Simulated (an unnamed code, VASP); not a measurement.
**Cross-check of GeF2 between VASP and the unnamed code**

Aim: how closely do two programs agree when they are given the same cell, functional and k mesh? The cell is taken from a series of runs on this material, whose earlier steps may have relaxed, scaled, displaced or heated it; both programs get it as it stands.

Main program and level: unnamed code; plane waves, with VASP 6.6.1 beside it; PBE.

### 1. The starting structure

The cell holds 3 atoms: 1 Ge and 2 F. Its edges and angles: a = 3.593 Å, b = 3.674 Å, c = 27.600 Å, α = 90.0°, β = 90.0°, γ = 119.3°. Vacuum lies along c.

### 2. The unnamed code: zone-centre phonons, PBE, pair 1

The unnamed code runs on its PAW soft_1 files.

Second derivatives magnify differences that forces hide, and they need a tight electronic threshold.

The input, input.yaml:

```yaml
crystal:
  lattice:
    - [3.5931813012, 0.0, 0.0]
    - [-1.7965906506, 3.2051398759, 0.0]
    - [0.0, 0.0, 27.6]
  atoms:
    - { symbol: Ge, position: [0.0, 0.0, 0.3623188406] }
    - { symbol: F, position: [0.3333206411, 0.6666412822, 0.3963535544] }
    - { symbol: F, position: [0.6666793589, 0.3333587178, 0.3282841268] }
  periodic: [true, true, false]
kpoints:
  mp_grid: { grid: [9, 9, 1] }
hamiltonian:
  xc: pbe
  pseudopotentials: { kind: paw, paw: { folder: soft_1 } }
scf:
  occupations: { method: fixed }
output:
  eigenvalues: true
phonons:
  method: dfpt
```

On the command line:

```
dft run input.yaml --threads 4 --pin off --max-ram 16384MiB --backend cpu --events-out ev --progress --plain --runs-dir out
```

Numbers of over 12 decimals in the logs are rounded to 6 here.

What it wrote:

```text
Warning: crystal.symmetry: narrowed to the stabiliser of the run's FFT grids — unitary ops 4 → 2. A phonons.method: dfpt run fills in the rows of the dynamical matrix that it does not solve by its symmetry operations, which is exact only for operations that map its FFT grids onto themselves: filled in by any other, the frequencies could depend on the order in which like atoms are typed, or, by more than the grids' own error, on where the crystal sits among the grids' points. Excluded: 2 operations. The run can therefore solve more perturbations, solve them on more k-points, or both, and cost more. [rest of the remark cut]
Engine: dft, aarch64-unknown-linux-gnu
Pseudopotentials: kind: paw
Pseudopotential: Ge, paw, valence charge 14, recommended cutoff 420 eV (normal), soft_1/Ge.paw
Pseudopotential: F, paw, valence charge 7, recommended cutoff 420 eV (normal), soft_1/F.paw
Functional definition: PBE
  parameter kappa = 0.804
  parameter beta = 0.066725
  exchange = pbe_x(kappa = kappa, mu = beta*pi^2/3)
  correlation = pbe_c(beta = beta)
Crystal: 3 atoms, lattice volume = 317.860 Å³
Basis set: ecut = 420 eV, 6149 PW (Γ), exchange–correlation on 50×50×384 points (8 copies of the dense FFT grid, shifted against one another)
Bands: 18, of which v1, the nominal top of the filled ones, is band 14 counted from 1 (13 counted from 0)
Symmetry: 4 space group operations
k-points: 25 of 81 (irreducible under 2 space group operations, time reversal used)
Non-local potential: Ge, projectors of the file, l = 0: 2, l = 1: 2, l = 2: 3, l = 3: 1
Non-local potential: F, projectors of the file, l = 0: 2, l = 1: 2, l = 2: 1
PAW form: soft (Blöchl's): semilocal exchange-correlation on the pseudo side does not see the compensation charge
PAW one-centre angular grid: Ge, 590 points (default); XC on 64 Gauss nodes
PAW one-centre angular grid: F, 110 points (default); XC on 64 Gauss nodes
Initial density: superposition of atomic densities (neutral atoms: chi_scale 0, normalization atom)
Initial wavefunctions: pseudopotential atomic-orbital guess
Functional: x = pbe(κ = 0.804, μ = 0.219515), c = pbe(β = 0.066725)
SCF iter   1: F=—  HF=-5913.540373 eV  |F-HF|=—  |Δ(HF+E_count)|=         —  Δρ=4.37e-2  dr2=6.14e0  ethr=3.10e-3  ⟨swp⟩=4.8  Hψ=1915  notcnv=0  defer=48
preconditioner: auto → none  [insulator: Δε(μ)=3.909 eV  Ē_g=20.052 eV  n_scr=14 (ndim 8)  ℏωp=11.0 eV  f_vac=0.819  ε∞_Penn≈1.3]
SCF iter   2: F=—  HF=-5912.343313 eV  |F-HF|=—  |Δ(HF+E_count)|=    1.20e0  Δρ=3.85e-2  dr2=2.46e0  ethr=3.10e-3  ⟨swp⟩=4.0  Hψ=1229  notcnv=0  defer=48
SCF iter   3: F=—  HF=-5911.737547 eV  |F-HF|=—  |Δ(HF+E_count)|=   6.06e-1  Δρ=5.70e-3  dr2=1.06e-1  ethr=3.10e-3  ⟨swp⟩=2.8  Hψ=989  notcnv=0  defer=43
SCF iter   4: F=—  HF=-5911.723087 eV  |F-HF|=—  |Δ(HF+E_count)|=   1.45e-2  Δρ=3.54e-3  dr2=3.33e-2  ethr=3.78e-4  ⟨swp⟩=4.3  Hψ=1120  notcnv=0  defer=49
SCF iter   5: F=—  HF=-5911.714852 eV  |F-HF|=—  |Δ(HF+E_count)|=   8.23e-3  Δρ=1.09e-3  dr2=3.05e-3  ethr=1.19e-4  ⟨swp⟩=2.7  Hψ=677  notcnv=0  defer=49
SCF iter   6: F=—  HF=-5911.714088 eV  |F-HF|=—  |Δ(HF+E_count)|=   7.65e-4  Δρ=2.65e-4  dr2=2.13e-4  ethr=1.09e-5  ⟨swp⟩=3.2  Hψ=830  notcnv=0  defer=50
SCF iter   7: F=—  HF=-5911.714039 eV  |F-HF|=—  |Δ(HF+E_count)|=   4.90e-5  Δρ=5.43e-5  dr2=9.48e-6  ethr=7.61e-7  ⟨swp⟩=2.6  Hψ=660  notcnv=0  defer=48
SCF iter   8: F=—  HF=-5911.714035 eV  |F-HF|=—  |Δ(HF+E_count)|=   3.40e-6  Δρ=4.09e-6  dr2=5.04e-8  ethr=3.39e-8  ⟨swp⟩=2.2  Hψ=681  notcnv=0  defer=44
SCF iter   9: F=—  HF=-5911.714091 eV  |F-HF|=—  |Δ(HF+E_count)|=   5.57e-5  Δρ=2.28e-6  dr2=1.27e-8  ethr=1.80e-10  ⟨swp⟩=3.2  Hψ=906  notcnv=0  defer=42
SCF iter  10: F=-5911.714091 eV  HF=-5911.714091 eV  |F-HF|=5.64e-10  |Δ(HF+E_count)|=  4.00e-10  Δρ=1.27e-7  dr2=5.60e-11  ethr=1.00e-12  ⟨swp⟩=14.9  Hψ=4320  notcnv=0
SCF 1 converged in 10 iterations: F = -5911.714091 eV  dr2 = 5.60e-11
  greatest PAW one-centre occupation: 0.999 electrons in one spin orbital (limit 2), on the Ge atom at site 0 (counted from 0), in its partial waves of l = 2
DFPT response loops at Γ: preconditioner auto → none (the input reference at scf.mixing.eps_inf says where Resta's filter doesn't serve); β = 0.50; Broyden in place of MSR1
SCF converged after 10 iterations
Free energy (F): -5911.714091 eV
Harris-Foulkes:  -5911.714091 eV  (|F-HF|=5.64e-10)
Internal energy: -5911.714091 eV  (E = F + TS)
E sigma→0 (E₀):  -5911.714091 eV
Fermi energy:    -6.871129 eV
--- Per-component energies (eV) ---
  E_band       = -564.708714
  E_kinetic    = 482.231925
  E_local      = -40195.621270  (includes V_loc(G=0)·N_el)
  E_nonlocal   = 382.734145
  E_hartree    = 19721.681305
  E_xc         = -225.492277
  E_vxc        = -261.565800  (∫ρ·V_xc dr)
  E_paw        = -2411.041504  (= ΣΔE_a)
  E_vpaw       = -415.851571  (= ΣTr[D̂ρ^β])
  E_aug_tail   = 0.001404  (compensation charges beyond the density's cutoff)
  E_ewald      = 16333.792182
  E_smearing   = -0.000000  (= −TS)
  E_closure    = 0.000000  (closes the sum)
  Σ components = -5911.714091   (vs F -5911.714091, Δ=0.00e0)
--- Band table (eV; the first three rows and the last of 25) ---
  k-point 0: bands = [... 10 lower, -10.0789, -10.0687, -9.4424, -8.8092, -4.1326, -0.6538, -0.4067, -0.3959]
  k-point 1: bands = [... 10 lower, -9.9834, -9.9156, -9.3784, -8.5414, -3.9356, -1.0640 (-1.0640°), -0.3079, -0.1125]
  k-point 2: bands = [... 10 lower, -9.9281, -9.7897, -9.3173, -7.9818, -3.4576, -1.5951, -0.0639, 0.4140]
  k-point 24: bands = [... 10 lower, -10.0906, -9.5676, -9.3374, -7.2349, -2.5950, -1.7749, -0.1103, 1.8075]
  ° read free of the cell's end (the report's vacuum.weakly_bound_levels)
--- Phonons (Γ-DFPT): 9 representative perturbations + reference, on 25 of 81 k-points (Σ response iterations 40) ---
  ASR residual: 6.509e-5 → 0.000e0 eV/Å²; symmetrization residual: 3.485e-6 eV/Å²
  The last average, over the group as it would stand without the narrowing to the FFT grids, took up to 5.667e-6 eV/Å² of the zone centre's force constants
  ASR residual per site (eV/Å²): 5.62e-5 5.20e-5 6.51e-5
  Γ frequencies (cm⁻¹): -176.33 -175.19 0.00 0.00 0.00 207.48 219.11 248.04 270.05
  non-analytic LO–TO correction: not included (Born effective charges unavailable; polar crystals: no LO–TO splitting at Γ)
```

It took 43 s on 4 threads of Arm Neoverse V1, shared host; peak memory 0.94 GiB.

### 3. VASP: zone-centre phonons, PBE, pair 1

The same cell, functional and mesh now go to VASP, with its own data sets.

Lines of VASP's logs that name or quote its potential files are left out.

The input, INCAR:

```
SYSTEM = GeF2
PREC = Accurate
ENCUT = 600
EDIFF = 1E-08
NELM = 120
ISMEAR = 0
SIGMA = 0.01
LREAL = .FALSE.
ALGO = Normal
GGA = PE
NBANDS = 20
LORBIT = 11
LWAVE = .FALSE.
LCHARG = .FALSE.
ISIF = 2
IBRION = 8
LASPH = .TRUE.
GGA_COMPAT = .FALSE.
EFERMI = MIDGAP
NELMDL = -8
KPAR = 2
```

The input, POSCAR:

```
GeF2
1.0
    3.5931813012      0.0000000000      0.0000000000
   -1.7965906506      3.2051398759      0.0000000000
    0.0000000000      0.0000000000     27.6000000000
Ge F
1 2
Direct
    0.0000000000      0.0000000000      0.3623188406
    0.3333206411      0.6666412822      0.3963535544
    0.6666793589      0.3333587178      0.3282841268
```

The input, KPOINTS:

```
Automatic mesh
0
Gamma
9 9 1
0 0 0
```

Potentials, in the order of the species: Ge_d and F (PBE family, release 64).

On the command line:

```
mpirun -np 2 vasp_std
```

What it wrote:

```text
[banner, memory and clock lines left out]
running    2 mpi-ranks, on    1 nodes
 distrk:  each k-point on    1 cores,    2 groups
 distr:  one band on    1 cores,    1 groups

 POSCAR found type information on POSCAR GeF
 POSCAR found :  2 types and       3 ions
 LDA part: xc-table for (Slater+PW92), standard interpolation
 POSCAR, INCAR and KPOINTS ok, starting setup
 FFT: planning ... GRIDC
 FFT: planning ... GRID_SOFT
 FFT: planning ... GRID
 WAVECAR not read
 entering main loop
       N       E                     dE             d eps       ncg     rms          rms(c)
DAV:   1     0.284623705088E+03    0.28462E+03   -0.12854E+04  1088   0.140E+03
DAV:   2     0.367753667784E+02   -0.24785E+03   -0.23865E+03  1380   0.305E+02
DAV:   3    -0.140195063997E+02   -0.50795E+02   -0.50148E+02  1364   0.158E+02
DAV:   4    -0.155397219690E+02   -0.15202E+01   -0.15150E+01  1316   0.353E+01
DAV:   5    -0.155651005957E+02   -0.25379E-01   -0.25375E-01  1232   0.438E+00
DAV:   6    -0.155660511256E+02   -0.95053E-03   -0.95053E-03  1412   0.761E-01
DAV:   7    -0.155660735977E+02   -0.22472E-04   -0.22472E-04  1308   0.810E-02
DAV:   8    -0.155660742248E+02   -0.62714E-06   -0.62711E-06  1488   0.165E-02    0.777E+00
DAV:   9    -0.137587231549E+02    0.18074E+01   -0.99796E+00  1384   0.327E+01    0.286E+00
DAV:  10    -0.137355316781E+02    0.23191E-01   -0.41835E-01  1068   0.428E+00    0.166E+00
DAV:  11    -0.137171966370E+02    0.18335E-01   -0.10628E-01  1084   0.334E+00    0.305E-01
DAV:  12    -0.137170834346E+02    0.11320E-03   -0.16140E-02  1344   0.123E+00    0.106E-01
DAV:  13    -0.137179947923E+02   -0.91136E-03   -0.15674E-03  1060   0.443E-01    0.322E-02
DAV:  14    -0.137180385162E+02   -0.43724E-04   -0.14442E-04  1420   0.137E-01    0.111E-02
[...]
DAV:  20    -0.137183065663E+02   -0.85513E-05   -0.15298E-07  1276   0.202E-03    0.300E-04
DAV:  21    -0.137183120977E+02   -0.55314E-05   -0.14094E-07   968   0.187E-03    0.183E-04
DAV:  22    -0.137183133710E+02   -0.12733E-05   -0.15343E-08  1124   0.947E-04    0.118E-04
DAV:  23    -0.137183140524E+02   -0.68145E-06   -0.57768E-09  1088   0.483E-04    0.651E-05
DAV:  24    -0.137183142813E+02   -0.22885E-06   -0.22129E-09  1084   0.686E-04    0.272E-05
DAV:  25    -0.137183143913E+02   -0.11004E-06   -0.87144E-10  1044   0.357E-04    0.915E-06
DAV:  26    -0.137183144126E+02   -0.21305E-07   -0.56032E-13   956   0.102E-04    0.574E-06
DAV:  27    -0.137183144206E+02   -0.79322E-08    0.15907E-10   868   0.408E-05
   1 F= -.13718314E+02 E0= -.13718314E+02  d E =0.000000E+00
 Linear response reoptimize wavefunctions to high precision
DAV:   1    -0.137183144256E+02   -0.50677E-08    0.16880E-10   924   0.415E-05
DAV:   2    -0.137183144257E+02   -0.40018E-10    0.16623E-10   800   0.151E-05
 Linear response DOF=           6
 Linear response progress:
  Degree of freedom:   1/  6
       N       E                     dE             d eps       ncg     rms          rms(c)
RMM:   1    -0.186349522183E+00   -0.18635E+00    0.23521E+00  1226   0.317E+01
RMM:   2    -0.191025261179E+00   -0.46757E-02   -0.99154E-03  1823   0.745E-01    0.833E-02
RMM:   3    -0.190540449479E+00    0.48481E-03   -0.97100E-04  1916   0.245E-01    0.445E-02
RMM:   4    -0.189943899842E+00    0.59655E-03   -0.21324E-04  1992   0.133E-01    0.829E-03
RMM:   5    -0.189915625264E+00    0.28275E-04   -0.41995E-05  2117   0.541E-02    0.348E-03
RMM:   6    -0.189902259518E+00    0.13366E-04   -0.10544E-05  2106   0.271E-02    0.651E-04
RMM:   7    -0.189903791429E+00   -0.15319E-05   -0.45370E-06  2133   0.145E-02    0.445E-04
RMM:   8    -0.189905476033E+00   -0.16846E-05   -0.19930E-06  2134   0.845E-03    0.337E-04
RMM:   9    -0.189913470280E+00   -0.79942E-05   -0.83353E-07  2147   0.521E-03    0.154E-04
RMM:  10    -0.189911261457E+00    0.22088E-05   -0.11276E-06  2147   0.336E-03    0.104E-04
RMM:  11    -0.189911551379E+00   -0.28992E-06   -0.22355E-06  2203   0.222E-03    0.129E-04
RMM:  12    -0.189911158421E+00    0.39296E-06   -0.20758E-06  2183   0.155E-03    0.195E-04
RMM:  13    -0.189912259945E+00   -0.11015E-05   -0.16895E-06  2208   0.111E-03    0.126E-04
RMM:  14    -0.189914889512E+00   -0.26296E-05   -0.10722E-06  2173   0.867E-04    0.872E-05
RMM:  15    -0.189915295884E+00   -0.40637E-06   -0.78111E-07  2319   0.556E-04    0.109E-04
RMM:  16    -0.189914573959E+00    0.72193E-06   -0.10512E-06  2158   0.429E-04    0.393E-05
RMM:  17    -0.189914366761E+00    0.20720E-06   -0.85548E-07  2311   0.306E-04    0.148E-05
[...]
RMM:  24    -0.189914350759E+00   -0.16271E-09   -0.14735E-07  1604   0.365E-05    0.234E-06
RMM:  25    -0.189914343240E+00    0.75192E-08   -0.10479E-07  1774   0.280E-05    0.351E-06
RMM:  26    -0.189914343123E+00    0.11681E-09   -0.76633E-08  1609   0.213E-05    0.395E-06
 first order change of Fermi-energy  -0.74780E-04
 force on displaced ion       1 direction 1 :   2.651   0.000   0.000
 Linear response progress:
  Degree of freedom:   2/  6
       N       E                     dE             d eps       ncg     rms          rms(c)
RMM:   1    -0.186542638700E+00   -0.18654E+00    0.24198E+00  1221   0.322E+01
RMM:   2    -0.191314779078E+00   -0.47721E-02   -0.10060E-02  1835   0.747E-01    0.818E-02
[...]
RMM:   4    -0.214252782535E+00    0.28825E-04   -0.20216E-04  2047   0.124E-01    0.384E-02
RMM:   5    -0.214143620702E+00    0.10916E-03   -0.21654E-04  2091   0.101E-01    0.112E-02
RMM:   6    -0.214224025020E+00   -0.80404E-04   -0.18724E-05  2164   0.287E-02    0.551E-03
RMM:   7    -0.214297478075E+00   -0.73453E-04   -0.63407E-06  2077   0.117E-02    0.199E-03
RMM:   8    -0.214322198041E+00   -0.24720E-04   -0.44260E-06  2088   0.838E-03    0.133E-03
RMM:   9    -0.214337487467E+00   -0.15289E-04   -0.40108E-06  2055   0.634E-03    0.762E-04
RMM:  10    -0.214339353695E+00   -0.18662E-05   -0.12691E-06  2163   0.345E-03    0.448E-04
RMM:  11    -0.214337190199E+00    0.21635E-05   -0.19872E-07  2091   0.175E-03    0.153E-04
RMM:  12    -0.214337001355E+00    0.18884E-06   -0.63094E-08  2135   0.902E-04    0.115E-04
RMM:  13    -0.214337267929E+00   -0.26657E-06    0.12939E-07  2130   0.668E-04    0.597E-05
RMM:  14    -0.214337871329E+00   -0.60340E-06   -0.27163E-07  2140   0.294E-04    0.304E-05
RMM:  15    -0.214337775934E+00    0.95395E-07    0.60139E-07  2150   0.149E-04    0.169E-05
RMM:  16    -0.214337632728E+00    0.14321E-06    0.75878E-08  2104   0.124E-04    0.533E-06
RMM:  17    -0.214337636494E+00   -0.37664E-08    0.13802E-08  2144   0.553E-05    0.350E-06
 first order change of Fermi-energy  -0.21525E-03
 force on displaced ion       1 direction 3 :  -0.000   0.331  -6.451
 Linear response progress:
  Degree of freedom:   4/  6
       N       E                     dE             d eps       ncg     rms          rms(c)
RMM:   1    -0.534909587131E+00   -0.53491E+00    0.69583E-01  3515   0.445E+00
RMM:   2    -0.529993740336E+00    0.49158E-02   -0.10741E-02  2900   0.759E-01    0.906E-02
RMM:   3    -0.531155166752E+00   -0.11614E-02   -0.59228E-04  2875   0.186E-01    0.495E-02
RMM:   4    -0.532434491718E+00   -0.12793E-02   -0.18903E-04  2829   0.104E-01    0.103E-02
RMM:   5    -0.532594406043E+00   -0.15991E-03   -0.21245E-05  3141   0.342E-02    0.424E-03
RMM:   6    -0.532502794561E+00    0.91611E-04   -0.28552E-06  3119   0.137E-02    0.865E-04
RMM:   7    -0.532519044022E+00   -0.16249E-04   -0.42849E-07  3138   0.530E-03    0.331E-04
RMM:   8    -0.532522857132E+00   -0.38131E-05   -0.14822E-07  3246   0.259E-03    0.594E-05
RMM:   9    -0.532523210691E+00   -0.35356E-06   -0.12423E-08  3243   0.982E-04    0.335E-05
RMM:  10    -0.532523074235E+00    0.13646E-06   -0.74740E-09  3344   0.426E-04    0.163E-05
RMM:  11    -0.532523083204E+00   -0.89686E-08   -0.56493E-10  3280   0.202E-04    0.111E-05
 first order change of Fermi-energy  -0.11047E-03
 force on displaced ion       2 direction 1 :  -1.017   0.004  -0.003
 Linear response progress:
  Degree of freedom:   5/  6
       N       E                     dE             d eps       ncg     rms          rms(c)
RMM:   1    -0.535547906287E+00   -0.53555E+00    0.68815E-01  2147   0.443E+00
RMM:   2    -0.530454919427E+00    0.50930E-02   -0.10301E-02  1763   0.761E-01    0.895E-02
RMM:   3    -0.531598608306E+00   -0.11437E-02   -0.57250E-04  1760   0.191E-01    0.489E-02
RMM:   4    -0.532852267353E+00   -0.12537E-02   -0.19219E-04  1775   0.106E-01    0.107E-02
RMM:   5    -0.533002391971E+00   -0.15012E-03   -0.21302E-05  1997   0.352E-02    0.521E-03
RMM:   6    -0.532962679486E+00    0.39712E-04   -0.25137E-06  1918   0.133E-02    0.132E-03
RMM:   7    -0.532938498831E+00    0.24181E-04   -0.52831E-07  1981   0.611E-03    0.485E-04
RMM:   8    -0.532950115237E+00   -0.11616E-04   -0.16603E-07  1902   0.301E-03    0.109E-04
RMM:   9    -0.532949329578E+00    0.78566E-06   -0.17916E-08  1999   0.121E-03    0.546E-05
RMM:  10    -0.532948851307E+00    0.47827E-06   -0.51919E-09  1979   0.503E-04    0.213E-05
RMM:  11    -0.532948700838E+00    0.15047E-06    0.18396E-09  1962   0.263E-04    0.128E-05
RMM:  12    -0.532948876231E+00   -0.17539E-06   -0.28441E-09  2016   0.161E-04    0.796E-06
RMM:  13    -0.532948763643E+00    0.11259E-06   -0.80978E-09  2024   0.101E-04    0.730E-06
RMM:  14    -0.532948827182E+00   -0.63538E-07   -0.10763E-08  2007   0.564E-05    0.170E-06
RMM:  15    -0.532948849774E+00   -0.22593E-07    0.43484E-09  2060   0.307E-05    0.201E-06
RMM:  16    -0.532948820840E+00    0.28934E-07   -0.25355E-09  2028   0.224E-05    0.760E-07
RMM:  17    -0.532948825099E+00   -0.42587E-08    0.10949E-09  1995   0.128E-05    0.440E-07
 first order change of Fermi-energy   0.10699E+00
 force on displaced ion       2 direction 2 :  -0.000  -0.894   0.146
 Linear response progress:
  Degree of freedom:   6/  6
       N       E                     dE             d eps       ncg     rms          rms(c)
RMM:   1    -0.565700766871E+00   -0.56570E+00    0.58320E-01  2092   0.428E+00
RMM:   2    -0.559703264934E+00    0.59975E-02   -0.10935E-02  1879   0.724E-01    0.793E-02
RMM:   3    -0.560681595192E+00   -0.97833E-03   -0.51353E-04  1832   0.144E-01    0.484E-02
RMM:   4    -0.561377422122E+00   -0.69583E-03   -0.17274E-04  1926   0.842E-02    0.191E-02
RMM:   5    -0.561749335983E+00   -0.37191E-03   -0.43316E-05  1897   0.404E-02    0.763E-03
RMM:   6    -0.561710952427E+00    0.38384E-04   -0.66144E-06  1836   0.189E-02    0.301E-03
RMM:   7    -0.561647462562E+00    0.63490E-04   -0.25065E-06  2038   0.102E-02    0.155E-03
RMM:   8    -0.561619549995E+00    0.27913E-04   -0.18034E-06  1876   0.633E-03    0.909E-04
RMM:   9    -0.561618090011E+00    0.14600E-05   -0.85854E-07  1924   0.380E-03    0.469E-04
RMM:  10    -0.561612299181E+00    0.57908E-05   -0.45142E-07  2116   0.242E-03    0.339E-04
RMM:  11    -0.561605768585E+00    0.65306E-05   -0.38527E-07  1994   0.185E-03    0.214E-04
RMM:  12    -0.561604252919E+00    0.15157E-05   -0.20623E-08  2107   0.577E-04    0.128E-04
RMM:  13    -0.561604348630E+00   -0.95711E-07   -0.70926E-08  1958   0.687E-04    0.559E-05
RMM:  14    -0.561604583620E+00   -0.23499E-06    0.21078E-07  2117   0.266E-04    0.380E-05
RMM:  15    -0.561604022129E+00    0.56149E-06    0.17731E-07  1983   0.163E-04    0.161E-05
RMM:  16    -0.561603575927E+00    0.44620E-06   -0.40655E-08  2166   0.140E-04    0.139E-05
RMM:  17    -0.561603729903E+00   -0.15398E-06    0.30477E-08  1968   0.112E-04    0.498E-06
RMM:  18    -0.561603661613E+00    0.68290E-07   -0.13651E-08  1968   0.630E-05    0.426E-06
RMM:  19    -0.561603655706E+00    0.59072E-08   -0.12929E-08  2103   0.327E-05    0.227E-06
 first order change of Fermi-energy  -0.19655E+01
 force on displaced ion       2 direction 3 :  -0.000   0.155  -3.817
 Linear response finished
```

[end of part 1 of 3]

[Lines on the potential files, build, host, timing and source positions are cut from VASP's logs without a mark.]

[Logs are printed without paths, hosts, clocks, repeated set-up lines and the standing remarks that a program may print on its own settings, such as how far it seeks lower states.]

[Hosts, paths, dates, database ids (printed as entryN), source tags and the programs' standing remarks are cut or masked in the printed files.]

[VASP runs that did not converge can be left out without a line of their own.]
